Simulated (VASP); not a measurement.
CdS (zinc blende): the PBEsol mean ε∞ (DFPT) against the volume, with the cell scaled uniformly; PBEsol's own equilibrium is at 24.724 Å³/atom. VASP (PAW), 400 eV cut-off, 13×13×13 Γ-centred mesh, Gaussian smearing of 0.010 eV, potentials Cd S.  Fit the value as a straight line in ln V.

```tsv
V (Å³/atom)	PBEsol mean ε∞ (DFPT)
23.241	6.36
23.983	6.41
24.724	6.47
25.466	6.55
```

Q: Fit the rows as the text says and predict the value at 26.208.

A: The slope against ln V is 2.06. The line misses the rows by up to 0.01 and gives 6.60 at 26.208. The run gave 6.65, +0.05 from the line.

Left out are failed runs and those whose mesh is unfit for this quantity.

The compound is CdS in the zinc blende structure, a metastable form; wurtzite is the usual one.
